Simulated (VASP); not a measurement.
ScPtS2 (a cell with a defect), 4 atoms in the cell. The cell holds a defect, 4 atoms: a = 3.244 Å, b = 5.511 Å, c = 5.670 Å, α = 81.75°, β = 108.70°, γ = 71.22°. The cell was built by a generator and needn't be a form met in nature.

| Property | Result |
| --- | --- |
| Program | VASP 6.6.1 |
| Task | single point |
| Functional | PBE |
| Potentials or basis | VASP PAW PBE potentials, release 64 (Sc_sv, Pt, S) |
| Cutoff | 520 eV |
| k mesh | 5 × 3 × 3 |
| Occupations | methfessel-paxton, width 0.1 eV |
| Spin | no spin polarisation |
| Dipole correction | no |
| Further INCAR settings | ALGO = Normal; EDIFF = 1e-07; NBANDS = 24 |

Potentials or basis: VASP PAW PBE potentials, release 64 (Sc_sv, Pt, S).

Launch:

```bash
$ cat potpaw_PBE.64/Sc_sv/POTCAR potpaw_PBE.64/Pt/POTCAR potpaw_PBE.64/S/POTCAR > POTCAR
$ mpirun -np 1 vasp_std > vasp.out
```

Hardware: 1 thread of Intel(R) Xeon(R) 6975P-C (Granite Rapids), on a shared host.

Q: Estimate the wall time of this run.

A: Wall time 44 s on 1 thread of Intel(R) Xeon(R) 6975P-C (Granite Rapids), with other jobs on the host, peak memory 0.22 GiB. Counts: scf iterations 16, k points 23.
